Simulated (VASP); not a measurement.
Rb2NaSrS2 (a cell with a defect): single point with PBE

Crystal: Rb2NaSrS2 (a cell with a defect).

```
Rb Na Sr S
1.0
     4.77639   -0.00917    0.01557
    -0.00917    4.74737   -0.01486
     0.02507   -0.02392    7.69487
Rb Na Sr S
2 1 1 2
Direct
  0.99727 0.54596 0.61611
  0.52284 0.01072 0.34000
  0.99532 0.03160 0.97070
  0.47916 0.51355 0.01111
  0.98603 0.49370 0.19826
  0.49439 0.99243 0.79780
```

The cell was built by a generator and needn't be a form met in nature.

| Quantity | Value |
| --- | --- |
| Program | VASP 6.6.1 |
| Task | single point |
| Functional | PBE |
| Potentials or basis | VASP PAW PBE potentials, release 64 (Rb_sv, Na_pv, Sr_sv, S) |
| Cutoff | 520 eV |
| k mesh | 3 × 3 × 2 |
| Occupations | fermi-dirac, width 0.05 eV |
| Spin | no spin polarisation |

```
Pressure               : 4.7 GPa
Largest force          : 0.690 eV/Å
Band gap on the k mesh : none (metal or under the smearing width)
```

Forces in eV/Å, atoms in the order of the input:
```
Rb   0.011 -0.140  0.001
Rb  -0.121  0.024  0.539
Na  -0.118 -0.233  0.065
Sr   0.300 -0.227 -0.578
S   -0.099  0.191  0.149
S    0.026  0.384 -0.175
```

Stress tensor (GPa, compression positive):
```
 4.90  0.15 -0.11
 0.15  4.42 -0.23
-0.11 -0.23  4.85
```

Levels at points of the mesh, in eV from the Fermi level:
| k point | band 20 | band 21 | band 22 | band 23 | band 24 | band 25 | band 26 | band 27 |
| --- | --- | --- | --- | --- | --- | --- | --- | --- |
| (0.00, 0.00, 0.00) | -4.38 | -4.22 | -3.96 | -3.95 | -1.44 | -0.17 | 0.28 | 1.45 |
| (0.00, 0.00, 0.50) | -4.34 | -4.18 | -4.00 | -3.99 | -0.07 | 0.01 | 0.23 | 0.83 |

It took 27 s on 1 thread of Intel(R) Xeon(R) 6975P-C (Granite Rapids), on a shared host, peak memory 0.29 GiB.

Caveat: the k mesh is coarse (spacing up to 0.44 Å⁻¹), so the values aren't converged.
